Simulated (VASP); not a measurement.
# How U changes NiSb (Breithauptite)

Wanted: how far the results for NiSb (Breithauptite) hang on the Hubbard correction. The start is a cell from a database of measured crystal structures.

Program: VASP 6.6.1. Level of theory: PBE, spin-polarised from a ferromagnetic start; plane waves and PAW (Sb, Ni), in the first sound run; inputs show where later runs differ. Results are calculated unless marked as measured.

The database entry behind the starting cell differs from later determinations by our own check (c about 0.3 % short), so it need not match the best structure at ambient conditions.

### Step 1. The structure

Symmetry: P6_3/mmc, No. 194, hexagonal system. The conventional cell has a = 3.928 Å, b = 3.928 Å, c = 5.120 Å, α = 90.00°, β = 90.00°, γ = 120.00°. Sb has 6 Ni at 2.60 Å nearest. Nearest to Ni lie 2 Ni at 2.56 Å and 6 Sb at 2.60 Å. Farther neighbours are not listed.

### Step 2. Series over U, start order fm, U 0

U penalises partly filled orbitals; repeating the run over U shows how far moments and gap depend on it.

INCAR reads:

```
SYSTEM = NiSb
PREC = Accurate
ENCUT = 350
EDIFF = 1E-06
NELM = 150
ISMEAR = 0
SIGMA = 0.05
LREAL = .FALSE.
ALGO = Normal
GGA = PE
NBANDS = 24
ISPIN = 2
MAGMOM = 0 0 1 1
LASPH = .TRUE.
LMAXMIX = 4
LORBIT = 11
LWAVE = .FALSE.
LCHARG = .FALSE.
AMIX = 0.2
BMIX = 1E-04
AMIX_MAG = 0.8
BMIX_MAG = 1E-04
NEDOS = 1200
```

POSCAR reads:

```
NiSb
1.0
    3.9280000000      0.0000000000      0.0000000000
   -1.9640000000      3.4017477861      0.0000000000
    0.0000000000      0.0000000000      5.1200000000
Sb Ni
2 2
Direct
    0.6666666667      0.3333333333      0.7500000000
    0.3333333333      0.6666666667      0.2500000000
    0.0000000000      0.0000000000      0.5000000000
    0.0000000000      0.0000000000      0.0000000000
```

KPOINTS reads:

```
Automatic mesh
0
Gamma
5 5 4
0 0 0
```

The projector-augmented-wave data sets are Sb and Ni (PBE family, release 64).

Run with:

```console
mpirun -np 1 vasp_std
```

The log of the run:

```text
[banner, memory and clock lines left out]
running    1 mpi-ranks, on    1 nodes
 distrk:  each k-point on    1 cores,    1 groups
 distr:  one band on    1 cores,    1 groups

 POSCAR found type information on POSCAR SbNi
 POSCAR found :  2 types and       4 ions
 LDA part: xc-table for (Slater+PW92), standard interpolation
 POSCAR, INCAR and KPOINTS ok, starting setup
 FFT: planning ... GRIDC
 FFT: planning ... GRID_SOFT
 FFT: planning ... GRID
 WAVECAR not read
 entering main loop
       N       E                     dE             d eps       ncg     rms          rms(c)
DAV:   1     0.140873105361E+03    0.14087E+03   -0.93791E+03  1448   0.945E+02
DAV:   2    -0.147720949816E+02   -0.15565E+03   -0.14707E+03  1544   0.235E+02
DAV:   3    -0.213890435308E+02   -0.66169E+01   -0.64902E+01  1736   0.594E+01
DAV:   4    -0.215123194159E+02   -0.12328E+00   -0.12321E+00  1656   0.816E+00
DAV:   5    -0.215164044995E+02   -0.40851E-02   -0.40850E-02  1808   0.149E+00    0.140E+01
DAV:   6    -0.208778749121E+02    0.63853E+00   -0.70651E+00  1696   0.472E+01    0.921E+00
DAV:   7    -0.203522050787E+02    0.52567E+00   -0.13628E+00  1728   0.221E+01    0.555E+00
DAV:   8    -0.202913792521E+02    0.60826E-01   -0.31385E-01  1872   0.516E+00    0.291E+00
DAV:   9    -0.202616533041E+02    0.29726E-01   -0.12082E-01  1824   0.563E+00    0.144E+00
DAV:  10    -0.202669300653E+02   -0.52768E-02   -0.11598E-02  1736   0.156E+00    0.698E-01
DAV:  11    -0.202670201691E+02   -0.90104E-04   -0.13353E-03  1768   0.328E-01    0.301E-01
DAV:  12    -0.202662724870E+02    0.74768E-03   -0.45553E-04  1960   0.305E-01    0.147E-01
DAV:  13    -0.202661762453E+02    0.96242E-04   -0.22549E-04  2208   0.151E-01    0.514E-02
DAV:  14    -0.202661759680E+02    0.27733E-06   -0.66037E-05  2104   0.595E-02    0.120E-02
DAV:  15    -0.202661779284E+02   -0.19604E-05   -0.62943E-06  1776   0.220E-02    0.132E-02
DAV:  16    -0.202661778446E+02    0.83817E-07   -0.58683E-07   936   0.959E-03
   1 F= -.20266178E+02 E0= -.20264687E+02  d E =-.298147E-02  mag=    -0.0002
```

The job ended after 39 s (1 MPI rank of AMD EPYC 7R43, shared host; peak memory 0.14 GiB).

Lines that name or quote the potential files are left out of all logs, and their timing lines are given in words.

OUTCAR, selected parts (step 2):

```text
ion  position               nearest neighbor table
   1  0.667  0.333  0.750-   3 2.60   4 2.60   3 2.60   4 2.60   3 2.60   4 2.60   2 3.42   2 3.42
                             2 3.42   2 3.42   2 3.42   2 3.42
   2  0.333  0.667  0.250-   3 2.60   4 2.60   3 2.60   4 2.60   3 2.60   4 2.60   1 3.42   1 3.42
                             1 3.42   1 3.42   1 3.42   1 3.42
   3  0.000  0.000  0.500-   4 2.56   4 2.56   1 2.60   2 2.60   1 2.60   2 2.60   1 2.60   2 2.60

  LATTYP: Found a hexagonal cell.
 ALAT       =     3.9280000000
 C/A-ratio  =     1.3034623218

 Subroutine GETGRP returns: Found 24 space group operations
 (whereof 12 operations were pure point group operations)

The static configuration has the point symmetry D_3d.
 The point group associated with its full space group is D_6h.

 Found     15 irreducible k-points:

   k-points           NKPTS =     15   k-points in BZ     NKDIM =     15   number of bands    NBANDS=     24

   dimension x,y,z NGX =    24 NGY =   24 NGZ =   32
   dimension x,y,z NGXF=    48 NGYF=   48 NGZF=   64

   ENCUT  =  350.0 eV  25.72 Ry    5.07 a.u.   5.99  5.99  7.81*2*pi/ulx,y,z

   NELECT =      30.0000    total number of electrons

 k-points in reciprocal lattice and weights: Automatic mesh
   0.00000000  0.00000000  0.00000000       0.010
   0.20000000  0.00000000  0.00000000       0.060
   0.40000000  0.00000000  0.00000000       0.060
   0.20000000  0.20000000  0.00000000       0.060
   0.40000000  0.20000000  0.00000000       0.060
   0.00000000  0.00000000  0.25000000       0.020
   0.20000000  0.00000000  0.25000000       0.120
   0.40000000  0.00000000  0.25000000       0.120
   0.20000000  0.20000000  0.25000000       0.120
[...]
0.20000000  0.20000000  0.50000000       0.060
   0.40000000  0.20000000  0.50000000       0.060

 average (electrostatic) potential at core
       1 -82.9736       2 -82.9736       3 -81.4527       4 -81.4527

 E-fermi :  10.1081

 spin component 1
 k-point     1 :       0.0000    0.0000    0.0000
  band No.  band energies     occupation
    ...
      9       7.9410      1.00000
     10       7.9410      1.00000
     11       8.7431      1.00000
     12       8.7431      1.00000
     13      10.0626      0.90075
     14      10.6618      0.00000
     15      10.6618      0.00000
     16      12.5566      0.00000
     17      12.5566      0.00000
     18      13.2117      0.00000
    ...

 k-point     2 :       0.2000    0.0000    0.0000
  band No.  band energies     occupation
    ...
     11       8.6671      1.00000
     12       8.7175      1.00000
     13       8.7461      1.00000
     14       9.4563      1.00000
     15       9.8824      1.00000
     16      11.2808      0.00000
     17      13.1485      0.00000
     18      13.5315      0.00000
     19      14.5748      0.00000
     20      16.1174      0.00000
    ...

 k-point     3 :       0.4000    0.0000    0.0000
  band No.  band energies     occupation
    ...
     12       8.1962      1.00000
     13       8.6819      1.00000
     14       8.7536      1.00000
     15       8.9131      1.00000
     16       9.9625      0.99998
     17      11.4162      0.00000
     18      13.6093      0.00000
     19      14.0310      0.00000
     20      15.5649      0.00000
     21      15.6585      0.00000
    ...

 k-point     4 :       0.2000    0.2000    0.0000
  band No.  band energies     occupation
    ...
     11       8.1866      1.00000
     12       8.5667      1.00000
     13       8.6984      1.00000
     14       8.7419      1.00000
     15       9.4958      1.00000
     16      11.6297      0.00000
     17      11.6573      0.00000
     18      11.7486      0.00000
     19      13.9187      0.00000
     20      15.5533      0.00000
    ...

 k-point     5 :       0.4000    0.2000    0.0000
  band No.  band energies     occupation
    ...
     11       8.1239      1.00000
     12       8.4687      1.00000
     13       8.6912      1.00000
     14       8.6942      1.00000
     15       8.7383      1.00000
     16      10.3298      0.00000
     17      10.5176      0.00000
     18      11.7382      0.00000
     19      13.2873      0.00000
     20      15.1693      0.00000
    ...

 k-point     6 :       0.0000    0.0000    0.2500
  band No.  band energies     occupation
    ...
      9       7.6270      1.00000
     10       7.6270      1.00000
     11       8.4166      1.00000
     12       8.4166      1.00000
     13       9.8175      1.00000
     14      11.2695      0.00000
     15      11.2695      0.00000
     16      12.5143      0.00000
     17      12.5143      0.00000
     18      12.6088      0.00000
    ...

  Total        1.5444403      1.5444403      1.8696654      0.0000000     -0.0000000      0.0000000
  in kB       36.1691368     36.1691368     43.7855617      0.0000000     -0.0000000      0.0000000
  external PRESSURE =      38.7079451 kB  Pullay stress =       0.0000000 kB

  energy-cutoff  :      350.00
  volume of cell :       68.41
      direct lattice vectors                 reciprocal lattice vectors
     3.928000000  0.000000000  0.000000000     0.254582485  0.146983266  0.000000000
    -1.964000000  3.401747786  0.000000000     0.000000000  0.293966532  0.000000000
     0.000000000  0.000000000  5.120000000     0.000000000  0.000000000  0.195312500

 POSITION                                       TOTAL-FORCE (eV/Angst)
 -----------------------------------------------------------------------------------
      1.96400      1.13392      3.84000        -0.000000      0.000000      0.000000
     -0.00000      2.26783      1.28000         0.000000     -0.000000      0.000000
      0.00000      0.00000      2.56000        -0.000000      0.000000      0.000000
      0.00000      0.00000      0.00000        -0.000000      0.000000      0.000000
 -----------------------------------------------------------------------------------
    total drift:                               -0.000000      0.000000     -0.000000

  FREE ENERGIE OF THE ION-ELECTRON SYSTEM (eV)
  ---------------------------------------------------
  free  energy   TOTEN  =       -20.2661778446 eV

  energy  without entropy=      -20.2631963737  energy(sigma->0) =      -20.26468711

 total charge
# of ion       s       p       d       tot
------------------------------------------
    1        1.134   1.222   0.076   2.432
    2        1.134   1.222   0.076   2.432
    3        0.453   0.485   8.457   9.395
    4        0.453   0.485   8.457   9.395
--------------------------------------------------
tot          3.173   3.415  17.066  23.654

 magnetization (x)
# of ion       s       p       d       tot
------------------------------------------
    1       -0.000   0.000  -0.000   0.000
    2       -0.000   0.000  -0.000   0.000
    3        0.000   0.000   0.000   0.000
    4        0.000   0.000   0.000   0.000
--------------------------------------------------
tot         -0.000   0.000   0.000   0.001

[... 6 further parts left out ...]
```

The k-mesh is coarse for a metal.

Numbers from this step:

```yaml
electronic_cycles: 16
electrons: 30
free_energy_toten: -20.27 eV
energy_at_zero_smearing: -20.26 eV
fermi_energy: 10.11 eV
labelled_metallic_from_the_levels_on_this_mesh: yes
dos_at_the_fermi_level: 1.884 states/eV/cell
```

The spin moment in the PAW sphere vanishes on all atoms.

The density of states has structure finer than the step of the table below, so its rows give means over 1 eV, whole bins alone (the curve runs from -12.0 to 7.94 eV). Peaks (eV: height): total -3.2: 7.11, -2.8: 10.8, -2.1: 21.0, -1.4: 13.3; Sb s -11.2: 1.45, -10.2: 1.54, -9.6: 2.28, -9.4: 1.34; Sb p -5.0: 1.17, -3.2: 1.02, 1.2: 1.50, 2.7: 1.17; Ni s -6.3: 0.754, -5.0: 0.575, 3.8: 0.772, 5.9: 0.886; Ni p 5.5: 0.553, 6.6: 0.852, 6.7: 0.607, 7.2: 0.747.

Means over bins of 0.086 eV. The density of states by energy, zero at the Fermi level; means over each step; values in states/eV/cell:

| energy (eV) | total | Sb s | Sb p | Ni s | Ni p | Ni d |
| --- | --- | --- | --- | --- | --- | --- |
| -11 | 0.876 | 0.395 | 0.0171 | 0.0701 | 0.0333 | 0.00682 |
| -10 | 1.74 | 0.894 | 0.0264 | 0.0585 | 0.0799 | 0.0623 |
| -9 | 0.769 | 0.427 | 0.00739 | 0.0160 | 0.0290 | 0.0511 |
| -8 | 0.0529 | 0.0317 | 2.4e-5 | 1.6e-5 | 0.00366 | 0.00208 |
| -7 | 0.00269 | 1.6e-4 | 5.0e-4 | 7.3e-4 | 2.7e-5 | 2.2e-4 |
| -6 | 1.49 | 0.0439 | 0.331 | 0.230 | 0.0655 | 0.131 |
| -5 | 1.82 | 0.0756 | 0.395 | 0.174 | 0.0927 | 0.315 |
| -4 | 2.94 | 0.0347 | 0.511 | 0.102 | 0.118 | 1.30 |
| -3 | 6.58 | 0.0266 | 0.712 | 0.0666 | 0.288 | 4.13 |
| -2 | 7.96 | 0.0133 | 0.127 | 0.0530 | 0.0932 | 6.94 |
| -1 | 4.18 | 0.0355 | 0.210 | 0.0435 | 0.117 | 3.32 |
| 0 | 2.30 | 0.121 | 0.294 | 0.0403 | 0.114 | 1.27 |
| 1 | 1.55 | 0.0934 | 0.333 | 0.0553 | 0.110 | 0.527 |
| 2 | 1.44 | 0.0700 | 0.355 | 0.0228 | 0.0883 | 0.453 |
| 3 | 1.42 | 0.0372 | 0.416 | 0.0733 | 0.0628 | 0.309 |
| 4 | 1.62 | 0.0561 | 0.309 | 0.177 | 0.0604 | 0.262 |
| 5 | 1.67 | 0.0339 | 0.180 | 0.231 | 0.116 | 0.184 |
| 6 | 1.89 | 0.0603 | 0.241 | 0.241 | 0.171 | 0.137 |
| 7 | 2.51 | 0.0796 | 0.203 | 0.0750 | 0.407 | 0.186 |

Energy at zero smearing: -20.26469 eV.

### Step 3. Series over U, start order AFM, U 0

This step: PBE, spin-polarised from an antiferromagnetic start; plane waves and PAW (Sb, Ni) (VASP 6.6.1).

Edit INCAR of step 2 so:

```diff
@@ -12,3 +12,3 @@
 ISPIN = 2
-MAGMOM = 0 0 1 1
+MAGMOM = 0 0 1 -1
 LASPH = .TRUE.
```

POSCAR is that of step 2.

KPOINTS is that of step 2.

Run with:

```console
mpirun -np 1 vasp_std
```

The log of the run:

```text
[... set-up lines as in an earlier step ...]
 entering main loop
       N       E                     dE             d eps       ncg     rms          rms(c)
DAV:   1     0.140856584211E+03    0.14086E+03   -0.93795E+03  1448   0.946E+02
DAV:   2    -0.146953294599E+02   -0.15555E+03   -0.14706E+03  1536   0.235E+02
DAV:   3    -0.213700332936E+02   -0.66747E+01   -0.65414E+01  1768   0.598E+01
DAV:   4    -0.214956687937E+02   -0.12564E+00   -0.12559E+00  1648   0.820E+00
DAV:   5    -0.214998730923E+02   -0.42043E-02   -0.42042E-02  1792   0.154E+00    0.144E+01
DAV:   6    -0.209489768373E+02    0.55090E+00   -0.82535E+00  1696   0.489E+01    0.902E+00
DAV:   7    -0.203548447227E+02    0.59413E+00   -0.14295E+00  1720   0.235E+01    0.548E+00
DAV:   8    -0.203100103130E+02    0.44834E-01   -0.40798E-01  2136   0.976E+00    0.313E+00
DAV:   9    -0.202627814788E+02    0.47229E-01   -0.17032E-01  1696   0.672E+00    0.129E+00
DAV:  10    -0.202678960792E+02   -0.51146E-02   -0.25368E-02  1928   0.353E+00    0.675E-01
DAV:  11    -0.202672415307E+02    0.65455E-03   -0.24725E-03  1968   0.785E-01    0.316E-01
DAV:  12    -0.202663696385E+02    0.87189E-03   -0.70766E-04  2008   0.435E-01    0.157E-01
DAV:  13    -0.202661699141E+02    0.19972E-03   -0.49730E-04  2184   0.208E-01    0.411E-02
DAV:  14    -0.202661759655E+02   -0.60514E-05   -0.77834E-05  2032   0.118E-01    0.162E-02
DAV:  15    -0.202661782625E+02   -0.22970E-05   -0.76904E-06  1608   0.237E-02    0.166E-02
DAV:  16    -0.202661776879E+02    0.57460E-06   -0.92785E-07  1016   0.138E-02
   1 F= -.20266178E+02 E0= -.20264686E+02  d E =-.298292E-02  mag=     0.0000
```

Run time: 39 s. Hardware: 1 MPI rank; peak memory 0.14 GiB.

From OUTCAR (step 3):

```text
 Found     15 irreducible k-points:

   NELECT =      30.0000    total number of electrons

 E-fermi :  10.1081

 spin component 1
 k-point     1 :       0.0000    0.0000    0.0000
  band No.  band energies     occupation
    ...
      9       7.9415      1.00000
     10       7.9415      1.00000
     11       8.7437      1.00000
     12       8.7437      1.00000
     13      10.0633      0.89751
     14      10.6619      0.00000
     15      10.6619      0.00000
     16      12.5567      0.00000
     17      12.5567      0.00000
     18      13.2117      0.00000
    ...

 k-point     2 :       0.2000    0.0000    0.0000
  band No.  band energies     occupation
    ...
     11       8.6674      1.00000
     12       8.7180      1.00000
     13       8.7467      1.00000
     14       9.4566      1.00000
     15       9.8830      1.00000
     16      11.2810      0.00000
     17      13.1485      0.00000
     18      13.5315      0.00000
     19      14.5748      0.00000
     20      16.1176      0.00000
    ...

 k-point     3 :       0.4000    0.0000    0.0000
  band No.  band energies     occupation
    ...
     12       8.1966      1.00000
     13       8.6825      1.00000
     14       8.7542      1.00000
     15       8.9136      1.00000
     16       9.9629      0.99998
     17      11.4166      0.00000
     18      13.6095      0.00000
     19      14.0311      0.00000
     20      15.5650      0.00000
     21      15.6587      0.00000
    ...

 k-point     4 :       0.2000    0.2000    0.0000
  band No.  band energies     occupation
    ...
     11       8.1871      1.00000
     12       8.5671      1.00000
     13       8.6989      1.00000
     14       8.7425      1.00000
     15       9.4964      1.00000
     16      11.6299      0.00000
     17      11.6574      0.00000
     18      11.7487      0.00000
     19      13.9190      0.00000
     20      15.5534      0.00000
    ...

  Total        1.5384200      1.5384200      1.8683905      0.0000000      0.0000000      0.0000000
  in kB       36.0281478     36.0281478     43.7557054      0.0000000      0.0000000      0.0000000
  external PRESSURE =      38.6040004 kB  Pullay stress =       0.0000000 kB

 POSITION                                       TOTAL-FORCE (eV/Angst)
 -----------------------------------------------------------------------------------
      1.96400      1.13392      3.84000         0.000000     -0.000000      0.000000
     -0.00000      2.26783      1.28000        -0.000000      0.000000      0.000000
      0.00000      0.00000      2.56000         0.000000      0.000000      0.000000
      0.00000      0.00000      0.00000         0.000000      0.000000      0.000000
 -----------------------------------------------------------------------------------
    total drift:                               -0.000000      0.000000     -0.000000

  FREE ENERGIE OF THE ION-ELECTRON SYSTEM (eV)
  ---------------------------------------------------
  free  energy   TOTEN  =       -20.2661776879 eV

  energy  without entropy=      -20.2631947656  energy(sigma->0) =      -20.26468623

 total charge
# of ion       s       p       d       tot
------------------------------------------
    1        1.134   1.223   0.076   2.432
    2        1.134   1.223   0.076   2.432
    3        0.453   0.485   8.457   9.395
    4        0.453   0.485   8.457   9.395
--------------------------------------------------
tot          3.173   3.415  17.066  23.654

 magnetization (x)
# of ion       s       p       d       tot
------------------------------------------
    1        0.000   0.000   0.000   0.000
    2        0.000   0.000   0.000   0.000
    3        0.000   0.000   0.000   0.000
    4       -0.000  -0.000  -0.000  -0.000
--------------------------------------------------
tot          0.000   0.000   0.000   0.000

[... 9 parts as in an earlier step ...]

[... 4 further parts left out ...]
```

Energy at zero smearing: -20.26469 eV.

The run ends at a pressure of 3.86 GPa.

(Part 1 of 3 ends here.)

[Lines on the potential files, build, host, timing and source positions are cut from VASP's logs without a mark.]

[Logs are printed without paths, hosts, clocks, repeated set-up lines and the standing remarks that a program may print on its own settings, such as how far it seeks lower states.]

[Hosts, paths, dates, database ids (printed as entryN), source tags and the programs' standing remarks are cut or masked in the printed files.]

[In band tables of VASP the shares of atoms and orbitals are scaled to a sum of 1 inside the atoms' spheres.]

[Runs that stopped without an error message from VASP are left out.]
